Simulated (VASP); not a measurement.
# VSb (P-6m2) in VASP: further runs

The runs below take VSb through single point, relaxation of cell and atoms, with PBE.

All numbers are computed with VASP 6.6.1; they aren't measurements. Logs are shortened: lines on timing, memory, paths and dates and some standing lists are left out, and cuts for length are marked.

## 1. The cell of the first run

The structure is hexagonal, space group P-6m2 (No. 187). The conventional cell has a = 3.464 Å, b = 3.464 Å, c = 3.648 Å, α = 90.00°, β = 90.00°, γ = 120.00°. Within 3.7 Å of V (site symmetry -6m2) lie 6 Sb at 2.71 Å and 8 V at 3.46 to 3.65 Å. Sb (site symmetry -6m2) has 6 V at 2.71 Å and 8 Sb at 3.46 to 3.65 Å within 3.7 Å.

## 2. Single point, PBE

The input, INCAR:

```
PREC = Accurate
ENCUT = 520
EDIFF = 1E-6
ISMEAR = 0
SIGMA = 0.1
LREAL = F
LASPH = T
NELM = 100
ALGO = Normal
ISIF = 2
LWAVE = F
LCHARG = T
GGA = PE
LELF = T
LVHAR = T
NBANDS = 16
```

The input, KPOINTS:

```
Automatic mesh
0
Gamma
  18 18 16
```

The input, POSCAR:

```
VSb
1.0
    3.4639578107      0.0000000000      0.0000000000
   -1.7319789054      2.9998754617      0.0000000000
    0.0000000000      0.0000000000      3.6479993584
V Sb
1 1
Direct
    0.6666666667      0.3333333333      0.5000000000
    0.0000000000      0.0000000000      0.0000000000
```

Potentials or basis: VASP PAW PBE potentials, release 64 (V_sv, Sb).

Launch:

```bash
$ cat potpaw_PBE.64/V_sv/POTCAR potpaw_PBE.64/Sb/POTCAR > POTCAR
$ mpirun -np 1 vasp_std > vasp.out
```

OUTCAR:

```text
PREC = Accurate
   ENCUT = 520
   EDIFF = 1E-6
   ISMEAR = 0
   LREAL = F
   LASPH = T
   NELM = 100
   ISIF = 2
   GGA = PE

 ion  position               nearest neighbor table
   1  0.667  0.333  0.500-   2 2.71   2 2.71   2 2.71   2 2.71   2 2.71   2 2.71
   2  0.000  0.000  0.000-   1 2.71   1 2.71   1 2.71   1 2.71   1 2.71   1 2.71

  LATTYP: Found a hexagonal cell.
 ALAT       =     3.4639578107
 C/A-ratio  =     1.0531304241

  Lattice vectors:

 A1 = (   3.4639578107,   0.0000000000,   0.0000000000)
 A2 = (  -1.7319789054,   2.9998754617,   0.0000000000)
 A3 = (   0.0000000000,   0.0000000000,   3.6479993584)

Analysis of symmetry for initial positions (statically):
=====================================================================
 Subroutine PRICEL returns:
 Original cell was already a primitive cell.

 Routine SETGRP: Setting up the symmetry group for a
 hexagonal supercell.

 Subroutine GETGRP returns: Found 12 space group operations
 (whereof 12 operations were pure point group operations)
 out of a pool of 24 trial point group operations.

The static configuration has the point symmetry D_3h.

Analysis of symmetry for dynamics (positions and initial velocities):
=====================================================================
 Subroutine PRICEL returns:
 Original cell was already a primitive cell.

 Routine SETGRP: Setting up the symmetry group for a
 hexagonal supercell.

 Subroutine GETGRP returns: Found 12 space group operations
 (whereof 12 operations were pure point group operations)
 out of a pool of 24 trial point group operations.

The dynamic configuration has the point symmetry D_3h.

 Subroutine INISYM returns: Found 12 space group operations
 (whereof 12 operations are pure point group operations),
 and found     1 'primitive' translations

----------------------------------------------------------------------------------------

                                     Primitive cell

  volume of cell :      37.9080

  direct lattice vectors                    reciprocal lattice vectors
     3.463957811  0.000000000  0.000000000     0.288687119  0.166673586  0.000000000
    -1.731978905  2.999875462  0.000000000     0.000000000  0.333347171  0.000000000
     0.000000000  0.000000000  3.647999358     0.000000000  0.000000000  0.274122855

  length of vectors
     3.463957811  3.463957811  3.647999358     0.333347171  0.333347171  0.274122855

  position of ions in fractional coordinates (direct lattice)
     0.666666667  0.333333333  0.500000000
     0.000000000  0.000000000  0.000000000

  ion indices of the primitive-cell ions
   primitive index   ion index
                 1           1
                 2           2

----------------------------------------------------------------------------------------

 KPOINTS: Automatic mesh

Automatic generation of k-mesh.
 Grid dimensions read from file:
 generate k-points for:   18   18   16

 Generating k-lattice:

  Cartesian coordinates                     Fractional coordinates (reciprocal lattice)
     0.016038173  0.009259644  0.000000000     0.055555556 -0.000000000  0.000000000
     0.000000000  0.018519287  0.000000000     0.000000000  0.055555556  0.000000000
     0.000000000  0.000000000  0.017132678     0.000000000  0.000000000  0.062500000

  Length of vectors
     0.018519287  0.018519287  0.017132678

  Shift w.r.t. Gamma in fractional coordinates (k-lattice)
     0.000000000  0.000000000  0.000000000

 Subroutine IBZKPT returns following result:
 ===========================================

 Found    333 irreducible k-points:

 Following reciprocal coordinates:
            Coordinates               Weight
  0.000000  0.000000  0.000000      1.000000
  0.055556  0.000000  0.000000      6.000000
  0.111111  0.000000  0.000000      6.000000
  0.166667  0.000000  0.000000      6.000000
  0.222222  0.000000  0.000000      6.000000
  0.277778  0.000000  0.000000      6.000000
[... 16 lines left out ...]
  0.333333  0.111111  0.000000     12.000000
  0.388889  0.111111  0.000000     12.000000
 [... further k-points ...]
   k-points           NKPTS =    333   k-points in BZ     NKDIM =    333   number of bands    NBANDS=     16
   number of dos      NEDOS =    301   number of ions     NIONS =      2
   total plane-waves  NPLWV =  21952
   dimension x,y,z NGX =    28 NGY =   28 NGZ =   28
   dimension x,y,z NGXF=    56 NGYF=   56 NGZF=   56
   ions per type =               1   1
   NGX,Y,Z   is equivalent  to a cutoff of  13.44, 13.44, 12.76 a.u.
   NGXF,Y,Z  is equivalent  to a cutoff of  26.88, 26.88, 25.52 a.u.
 SYSTEM =  unknown system
   PREC   = accura    normal or accurate (medium, high low for compatibility)
   ISTART =      0    job   : 0-new  1-cont  2-samecut
   ICHARG =      2    charge: 1-file 2-atom 10-const
   ISPIN  =      1    spin polarized calculation?
   LNONCOLLINEAR =      F non collinear calculations
   LSORBIT =      F    spin-orbit coupling
   LASPH  =      T    aspherical Exc in radial PAW
   ENCUT  =  520.0 eV  38.22 Ry    6.18 a.u.   6.44  6.44  6.78*2*pi/ulx,y,z
   NELM   =    100;   NELMIN=  2; NELMDL= -5     # of ELM steps
   EDIFF  = 0.1E-05   stopping-criterion for ELM
   LREAL  =      F    real-space projection
   EDIFFG = 0.1E-04   stopping-criterion for IOM
   NSW    =      0    number of steps for IOM
   IBRION =     -1    ionic relax: 0-MD 1-quasi-New 2-CG
   NFREE  =      0    steps in history (QN), initial steepest desc. (CG)
   ISIF   =      2    stress and relaxation
   ISYM   =      2    0-nonsym 1-usesym 2-fastsym
   POTIM  = 0.5000    time-step for ionic-motion
   TEBEG  =    0.0;   TEEND  =   0.0 temperature during run
   PSTRESS=    0.0 pullay stress
   NELECT =      18.0000    total number of electrons
   NUPDOWN=      -1.0000    fix difference up-down
   EMIN   =  10.00;   EMAX   =-10.00  energy-range for DOS
   EFERMI =   0.00;   METHOD = LEGACY
   ISMEAR =     0;   SIGMA  =   0.10  broadening in eV -4-tet -1-fermi 0-gaus
   EFERMI_NEDOS =   21; number of points for ismear=-14 and -15
   IALGO  =     38    algorithm
   IMIX   =      4    mixing-type and parameters
     AMIX     =   0.40;   BMIX     =  1.00
     AMIX_MAG =   1.60;   BMIX_MAG =  1.00
  volume/ion in A,a.u.               =      18.95       127.91
  Fermi-wavevector in a.u.,A,eV,Ry     =   1.277190  2.413539 22.194014  1.631214
  Thomas-Fermi vector in A             =   2.409804
   LORBIT       =      0    0 simple, 1 ext, 2 COOP (PROOUT), +10 PAW based schemes
   GGA     = PE    functional components
   LHFCALC =     F    Hartree Fock is set to
   AEXX    =    0.0000 exact exchange contribution
   IVDW    =     0    specifies the selected vdW correction
   LEPSILON=     F    determine dielectric tensor
   LRPA    =     F    only Hartree local field effects (RPA)
 non-spin polarized calculation
 Gauss-broadening in eV      SIGMA  =   0.10
  energy-cutoff  :      520.00
  volume of cell :       37.91
 maximum number of plane-waves:      1050
 NGX is ok and might be reduce to    28
   NGX = 13   NGY = 13   NGZ = 13

 number of electron      18.0000005 magnetization

 Free energy of the ion-electron system (eV)
  ---------------------------------------------------
  ext. energy  EPLUGINS =         0.00000000
  ---------------------------------------------------
  free energy    TOTEN  =       -13.01028562 eV

  energy without entropy =      -13.00655049  energy(sigma->0) =      -13.00841806

 E-fermi :   9.6961     XC(G=0): -11.4271

 val. band max:        9.6897393251   @ k =   0.0556   0.0556   0.5000
 cond. band min:       9.6970896666   @ k =   0.0000   0.0000   0.3125
 fundamental gap:      0.0073503414
 Fermi energy:         9.6960865452

 k-point     1 :       0.0000    0.0000    0.0000
  band No.  band energies     occupation
      1     -54.5542      2.00000
      2     -28.4860      2.00000
      3     -28.3695      2.00000
      4     -28.3695      2.00000
      5      -2.5211      2.00000
      6       8.0205      2.00000
[... 8 lines left out ...]
     15      17.1584      0.00000
     16      18.4906      0.00000

 k-point     2 :       0.0556    0.0000    0.0000
  band No.  band energies     occupation
      1     -54.5541      2.00000
      2     -28.4857      2.00000
      3     -28.3712      2.00000
      4     -28.3699      2.00000
      5      -2.4707      2.00000
      6       8.0226      2.00000
[... 8 lines left out ...]
     15      17.2074      0.00000
     16      18.7013      0.00000

 k-point     3 :       0.1111    0.0000    0.0000
  band No.  band energies     occupation
      1     -54.5537      2.00000
      2     -28.4848      2.00000
      3     -28.3761      2.00000
      4     -28.3712      2.00000
      5      -2.3203      2.00000
      6       7.9686      2.00000
[... 8 lines left out ...]
     15      17.2334      0.00000
     16      19.3129      0.00000

 k-point     4 :       0.1667    0.0000    0.0000
  band No.  band energies     occupation
      1     -54.5531      2.00000
      2     -28.4834      2.00000
      3     -28.3835      2.00000
      4     -28.3730      2.00000
      5      -2.0730      2.00000
      6       7.6400      2.00000
[... 8 lines left out ...]
     15      17.1954      0.00000
     16      20.1546      0.00000
[... 324 lines left out ...]
 k-point    22 :       0.2778    0.1111    0.0000
  band No.  band energies     occupation
      1     -54.5506      2.00000
      2     -28.4779      2.00000
      3     -28.4111      2.00000
      4     -28.3832      2.00000
      5      -0.7114      2.00000
      6       5.4237      2.00000
[... 8 lines left out ...]
     15      17.7730      0.00000
     16      19.4557      0.00000

 k-point    23 :       0.3333    0.1111    0.0000
  band No.  band energies     occupation
      1     -54.5500      2.00000
      2     -28.4766      2.00000
      3     -28.4175      2.00000
      4     -28.3855      2.00000
      5      -0.2284      2.00000
      6       4.6843      2.00000
[... 8 lines left out ...]
     15      17.6455      0.00000
     16      18.8560      0.00000

 k-point    24 :       0.3889    0.1111    0.0000
  band No.  band energies     occupation
      1     -54.5497      2.00000
      2     -28.4758      2.00000
      3     -28.4216      2.00000
      4     -28.3870      2.00000
      5       0.1778      2.00000
      6       4.1070      2.00000
[... 8 lines left out ...]
     15      17.5237      0.00000
     16      18.4163      0.00000

 [... further k-points ...]

------------------------ aborting loop because EDIFF is reached ----------------------------------------

  FORCE on cell =-STRESS in cart. coord.  units (eV):
  Direction    XX          YY          ZZ          XY          YZ          ZX
  --------------------------------------------------------------------------------------
  -------------------------------------------------------------------------------------
  Total       -0.0135030     -0.0135030     -0.0029656      0.0000000      0.0000000     -0.0000000
  in kB       -0.5707015     -0.5707015     -0.1253409      0.0000000      0.0000000     -0.0000000
  external PRESSURE =      -0.4222480 kB  Pullay stress =       0.0000000 kB

 VOLUME and BASIS-vectors are now :
 -----------------------------------------------------------------------------
  energy-cutoff  :      520.00
  volume of cell :       37.91
      direct lattice vectors                 reciprocal lattice vectors
     3.463957811  0.000000000  0.000000000     0.288687119  0.166673586  0.000000000
    -1.731978905  2.999875462  0.000000000     0.000000000  0.333347171  0.000000000
     0.000000000  0.000000000  3.647999358     0.000000000  0.000000000  0.274122855

 POSITION                                       TOTAL-FORCE (eV/Angst)
 -----------------------------------------------------------------------------------
      1.73198      0.99996      1.82400        -0.000000     -0.000000      0.000000
      0.00000      0.00000      0.00000         0.000000      0.000000      0.000000
 -----------------------------------------------------------------------------------
    total drift:                               -0.000000      0.000000      0.000000

  FREE ENERGIE OF THE ION-ELECTRON SYSTEM (eV)
  ---------------------------------------------------
  free  energy   TOTEN  =       -13.0102856232 eV

  energy  without entropy=      -13.0065504882  energy(sigma->0) =      -13.00841806
```

Run time: 71 s. Hardware: 1 thread of Intel Xeon 6975P-C (Granite Rapids), shared host; peak memory 0.33 GiB.

What came out:

```yaml
Free_energy: -13.0103 eV
Pressure: 0.0 GPa
Band_gap_on_the_k_mesh: zero (bands 9 and 10 overlap by 0.28 eV)
```

Levels at points of the mesh, in eV from the Fermi level:
```tsv
k point	band 6	band 7	band 8	band 9	band 10	band 11	band 12	band 13
(0.00, 0.00, 0.00)	-1.68	-0.95	-0.95	-0.56	0.43	0.43	4.70	4.70
(0.50, 0.00, 0.00)	-5.97	-1.90	-1.33	0.18	0.28	1.30	1.56	4.42
(0.00, 0.00, 0.50)	-6.42	-0.48	-0.48	-0.09	-0.09	0.55	4.78	4.78
(0.50, 0.00, 0.50)	-4.63	-4.16	-1.83	-0.76	0.90	1.12	2.29	2.86
```

Caveat: spin-orbit coupling is left out, which moves the levels of the heavy elements.

## 3. Relaxation of cell and atoms, PBE

The input, INCAR:

```
SYSTEM = VSb
ALGO = Normal ; EDIFF = 1E-7
EDIFFG = -0.01 ; ENCUT = 600
GGA = PE ; IBRION = 2
ISIF = 3 ; ISMEAR = 0
LASPH = .True. ; LCHARG = .False.
LREAL = .False. ; LWAVE = .False.
NELM = 100 ; NSW = 100
PREC = Accurate ; SIGMA = 0.1
```

The input, KPOINTS:

```
k-points
0
Gamma
  18 18 16
  0 0 0
```

The input, POSCAR:

```
VSb
1.0
    3.4602236440      0.0000000000      0.0000000000
   -1.7301118220      2.9966415785      0.0000000000
    0.0000000000      0.0000000000      3.6571847125
V Sb
1 1
Direct
    0.6666666667      0.3333333333      0.5000000000
    0.0000000000      0.0000000000      0.0000000000
```

Potentials or basis: VASP PAW PBE potentials, release 64 (V_sv, Sb).

Launch:

```bash
$ cat potpaw_PBE.64/V_sv/POTCAR potpaw_PBE.64/Sb/POTCAR > POTCAR
$ mpirun -np 1 vasp_std > vasp.out
```

It took 2.4 min on 1 thread of Intel Xeon 6975P-C (Granite Rapids), shared host; peak memory 0.36 GiB.

Results (log left out):

```yaml
Free_energy: -13.0103 eV
Relaxed_volume: 18.92 Å³/atom
Relaxed_cell: a = 3.459 Å, b = 3.459 Å, c = 3.653 Å, α = 90.00°, β = 90.00°, γ = 120.00°
Space_group_after_relaxing_to_0.1_Å: P-6m2 (No. 187)
Energy_gained_by_relaxing: 0.0 meV/atom
Ionic_steps: 3
Pressure_after_relaxing: 0.0 GPa
Band_gap_on_the_k_mesh: zero (bands 9 and 10 overlap by 0.29 eV)
```

Stress tensor (GPa, compression positive):
```
 0.07  0.00  0.00
 0.00  0.07  0.00
 0.00  0.00 -0.04
```

Final structure:
```cif
data_structure
_symmetry_space_group_name_H-M 'P 1'
_symmetry_Int_Tables_number 1
_cell_length_a 3.4588
_cell_length_b 3.4588
_cell_length_c 3.6529
_cell_angle_alpha 90.000
_cell_angle_beta 90.000
_cell_angle_gamma 120.000
_cell_volume 37.84
loop_
_atom_site_label
_atom_site_type_symbol
_atom_site_fract_x
_atom_site_fract_y
_atom_site_fract_z
_atom_site_occupancy
V1 V 0.66667 0.33333 0.50000 1
Sb1 Sb 0.00000 0.00000 0.00000 1
```

Levels at points of the mesh, in eV from the Fermi level:
```
           k point  band 6  band 7  band 8  band 9  band 10  band 11  band 12  band 13
(0.00, 0.00, 0.00)   -1.69   -0.95   -0.95   -0.60     0.42     0.42     4.71     4.71
(0.50, 0.00, 0.00)   -5.99   -1.92   -1.34    0.20     0.27     1.30     1.57     4.41
(0.00, 0.00, 0.50)   -6.43   -0.47   -0.47   -0.09    -0.09     0.53     4.80     4.80
(0.50, 0.00, 0.50)   -4.65   -4.16   -1.83   -0.77     0.89     1.12     2.29     2.86
```

Caveat: spin-orbit coupling is left out, which moves the levels of the heavy elements.
